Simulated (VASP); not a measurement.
Method: vdW-DF-cx, VASP's PBE PAW potentials (set 64) (plane waves; VASP).

VASP ran on this input.

File POSCAR:
```
PbO2
5.0056780
  0.9999999454   0.0000000000   0.0000000000
  0.0000000000   0.9999999454   0.0000000000
  0.0000000000   0.0000000000   0.6855569861
Pb O
2 4
direct
  0.0000000000   0.0000000000   0.0000000000
  0.5000000000   0.5000000000   0.5000000000
  0.3073034001   0.3073034001   0.0000000000
  0.8073034001   0.1926965999   0.5000000000
  0.1926965999   0.8073034001   0.5000000000
  0.6926965999   0.6926965999   0.0000000000
```

KPOINTS:
```
k-points along high-symmetry lines
10
Line-mode
Reciprocal
  0.000000   0.000000   0.000000 ! GAMMA
  0.000000   0.500000   0.000000 ! X

  0.000000   0.500000   0.000000 ! X
  0.500000   0.500000   0.000000 ! M

  0.500000   0.500000   0.000000 ! M
  0.000000   0.000000   0.000000 ! GAMMA

  0.000000   0.000000   0.000000 ! GAMMA
  0.000000   0.000000   0.500000 ! Z

  0.000000   0.000000   0.500000 ! Z
  0.000000   0.500000   0.500000 ! R

  0.000000   0.500000   0.500000 ! R
  0.500000   0.500000   0.500000 ! A

  0.500000   0.500000   0.500000 ! A
  0.000000   0.000000   0.500000 ! Z

  0.000000   0.500000   0.000000 ! X
  0.000000   0.500000   0.500000 ! R

  0.500000   0.500000   0.000000 ! M
  0.500000   0.500000   0.500000 ! A
```

### INCAR
```
SIGMA = 0.05
LREAL = F   # projection in real space or not
AGGAC = 0.0
GGA = CX
LUSE_VDW = T
ALGO = Normal
EDIFF = 1E-7
LMAXMIX = 4   # l cut-off of mixed one-centre charges
LORBIT = 11
LCHARG = F
LWAVE = F
NELM = 100
LASPH = T   # aspherical one-centre terms
ENCUT = 520
PREC = Accurate
ICHARG = 11   # fixed density
SYSTEM = PbO2
ISMEAR = 0   # Gaussian
```

POTCAR, in this order: Pb_d O (PBE.64 set). Program: vasp_std. Read from the step before: CHGCAR.

The run wrote:

File OUTCAR:
```
 ion  position               nearest neighbor table
   1  0.000  0.000  0.000-   3 2.18   6 2.18   5 2.19   4 2.19   4 2.19   5 2.19   2 3.93   2 3.93
                             2 3.93   2 3.93   2 3.93   2 3.93   2 3.93   2 3.93
   2  0.500  0.500  0.500-   4 2.18   5 2.18   3 2.19   6 2.19   3 2.19   6 2.19   1 3.93   1 3.93
                             1 3.93   1 3.93   1 3.93   1 3.93   1 3.93   1 3.93
   3  0.307  0.307  0.000-   1 2.18   2 2.19   2 2.19
   4  0.807  0.193  0.500-   2 2.18   1 2.19   1 2.19
   5  0.193  0.807  0.500-   2 2.18   1 2.19   1 2.19
   6  0.693  0.693  0.000-   1 2.18   2 2.19   2 2.19
  LATTYP: Found a simple tetragonal cell.
 ALAT       =     5.0056777269
 C/A-ratio  =     0.6855570235
 Subroutine PRICEL returns:
 Original cell was already a primitive cell.
 Subroutine GETGRP returns: Found 16 space group operations
The static configuration has the point symmetry D_2h.
 The point group associated with its full space group is D_4h.
The dynamic configuration has the point symmetry D_2h.
 Subroutine INISYM returns: Found 16 space group operations
   k-points           NKPTS =     90   k-points in BZ     NKDIM =     90   number of bands    NBANDS=     31
   number of dos      NEDOS =    301   number of ions     NIONS =      6
   total plane-waves  NPLWV =  44800
   dimension x,y,z NGX =    40 NGY =   40 NGZ =   28
   dimension x,y,z NGXF=    80 NGYF=   80 NGZF=   56
   ions per type =               2   4
   PREC   = accura    normal or accurate (medium, high low for compatibility)
   ISTART =      0    job   : 0-new  1-cont  2-samecut
   ICHARG =     11    charge: 1-file 2-atom 10-const
   ISPIN  =      1    spin polarized calculation?
   LNONCOLLINEAR =      F non collinear calculations
   LSORBIT =      F    spin-orbit coupling
   INIWAV =      1    electr: 0-lowe 1-rand  2-diag
   ENCUT  =  520.0 eV  38.22 Ry    6.18 a.u.   9.31  9.31  6.38*2*pi/ulx,y,z
   NELM   =    100;   NELMIN=  2; NELMDL= -5     # of ELM steps
   EDIFF  = 0.1E-06   stopping-criterion for ELM
   LREAL  =      F    real-space projection
   NLSPLINE    = F    spline interpolate recip. space projectors
   LMAXMIX     =    4 max onsite mixed and CHGCAR
   VOSKOWN=      0    Vosko Wilk Nusair interpolation
   EDIFFG = 0.1E-05   stopping-criterion for IOM
   NSW    =      0    number of steps for IOM
   NBLOCK =      1;   KBLOCK =      1    inner block; outer block
   IBRION =     -1    ionic relax: 0-MD 1-quasi-New 2-CG
   NFREE  =      0    steps in history (QN), initial steepest desc. (CG)
   ISIF   =      2    stress and relaxation
   ISYM   =      2    0-nonsym 1-usesym 2-fastsym
   TEIN   =    0.0    initial temperature
   TEBEG  =    0.0;   TEEND  =   0.0 temperature during run
   SMASS  =  -3.00    Nose mass-parameter (am)
   PSTRESS=    0.0 pullay stress
   NELECT =      52.0000    total number of electrons
   EFERMI =   0.00;   METHOD = LEGACY
   ISMEAR =     0;   SIGMA  =   0.05  broadening in eV -4-tet -1-fermi 0-gaus
   IALGO  =     38    algorithm
   LDIAG  =      T    sub-space diagonalisation (order eigenvalues)
   IMIX   =      4    mixing-type and parameters
     AMIX     =   0.40;   BMIX     =  1.00
     AMIX_MAG =   1.60;   BMIX_MAG =  1.00
     AMIN     =   0.10
   GGA     = CX    functional components
   VOSKOWN =     0    Vosko Wilk Nusair interpolation
   LHFCALC =     F    Hartree Fock is set to
   LHFONE  =     F    Hartree Fock one center treatment
   AEXX    =    0.0000 exact exchange contribution
   LUSE_VDW   =     T    switch on vdW DFT
   IVDW    =     0    specifies the selected vdW correction
   LEPSILON=     F    determine dielectric tensor
   LRPA    =     F    only Hartree local field effects (RPA)
  energy-cutoff  :      520.00
  volume of cell :       85.99
      direct lattice vectors                 reciprocal lattice vectors
     5.005677727  0.000000000  0.000000000     0.199773149  0.000000000  0.000000000
     0.000000000  5.005677727  0.000000000     0.000000000  0.199773149  0.000000000
     0.000000000  0.000000000  3.431677523     0.000000000  0.000000000  0.291402672
 k-point     1 :   0.0000 0.0000 0.0000  plane waves:    2321
...
```

File OSZICAR:
```
       N       E                     dE             d eps       ncg     rms          rms(c)
DAV:   1     0.684996128969E+03    0.68500E+03   -0.26448E+04  5602   0.206E+03
DAV:   2     0.734069408742E+02   -0.61159E+03   -0.59236E+03  6101   0.556E+02
DAV:   3    -0.151070967779E+02   -0.88514E+02   -0.86464E+02  7151   0.228E+02
DAV:   4    -0.191655419991E+02   -0.40584E+01   -0.40360E+01  6583   0.512E+01
DAV:   5    -0.193421029686E+02   -0.17656E+00   -0.17650E+00  7761   0.105E+01
DAV:   6    -0.193474003683E+02   -0.52974E-02   -0.52973E-02  7150   0.167E+00
DAV:   7    -0.193475793125E+02   -0.17894E-03   -0.17894E-03  7945   0.255E-01
DAV:   8    -0.193475806544E+02   -0.13419E-05   -0.13415E-05  7237   0.261E-02
DAV:   9    -0.193475806817E+02   -0.27337E-07   -0.27984E-07  5678   0.387E-03
   1 F= -.19347581E+02 E0= -.19346794E+02  d E =-.157302E-02
```

**OUTCAR**
```
 val. band max:        3.8946543037   @ k =   0.1111   0.1111   0.0000

 cond. band min:       3.9282525652   @ k =   0.1111   0.1111   0.0000



 k-point     1 :       0.0000    0.0000    0.0000
  band No.  band energies     occupation
      1     -14.1665      2.00000
      2     -14.0747      2.00000
      3     -12.4323      2.00000
      4     -12.4323      2.00000
      5     -11.5428      2.00000
      6     -11.3546      2.00000
      7     -11.3159      2.00000
      8     -11.3159      2.00000
      9     -11.1542      2.00000
     10     -11.0469      2.00000
     11     -11.0131      2.00000
     12     -10.9842      2.00000
     13     -10.9842      2.00000
     14      -8.9209      2.00000
     15      -4.1069      2.00000
     16       0.6252      2.00000
     17       0.7044      2.00000
     18       0.7044      2.00000
     19       1.8996      2.00000
     20       1.9029      2.00000
     21       2.2108      2.00000
     22       3.2383      2.00000
     23       3.3210      2.00000
     24       3.3210      2.00000
     25       3.3607      2.00000
     26       3.3607      2.00000
     27       4.0193      0.00879
     28       8.0099      0.00000
     29       9.6914      0.00000
     30       9.6914      0.00000
     31      13.5172      0.00000

 k-point     2 :       0.0000    0.0556    0.0000
  band No.  band energies     occupation
      1     -14.1584      2.00000
      2     -14.0695      2.00000
      3     -12.4705      2.00000
      4     -12.4508      2.00000
      5     -11.5009      2.00000
      6     -11.3489      2.00000
      7     -11.3155      2.00000
      8     -11.3154      2.00000
      9     -11.1529      2.00000
     10     -11.0422      2.00000
     11     -11.0139      2.00000
     12     -10.9848      2.00000
     13     -10.9848      2.00000
     14      -8.9326      2.00000
     15      -4.0879      2.00000
     16       0.5672      2.00000
     17       0.6362      2.00000
     18       0.7189      2.00000
...
```

The density is held fixed in this step, so its total energy and stress have no physical meaning. Unless said otherwise, spin-orbit coupling is left out, though it shifts the bands of the heavy elements here.

The compound is PbO2 in the rutile structure. It was relaxed first. At this level it shows no clear gap: the band edges printed above lie closer together than the smearing width of 0.05 eV, which partly fills the states there. These k-points alone can't tell a tiny gap from bands that cross between them.
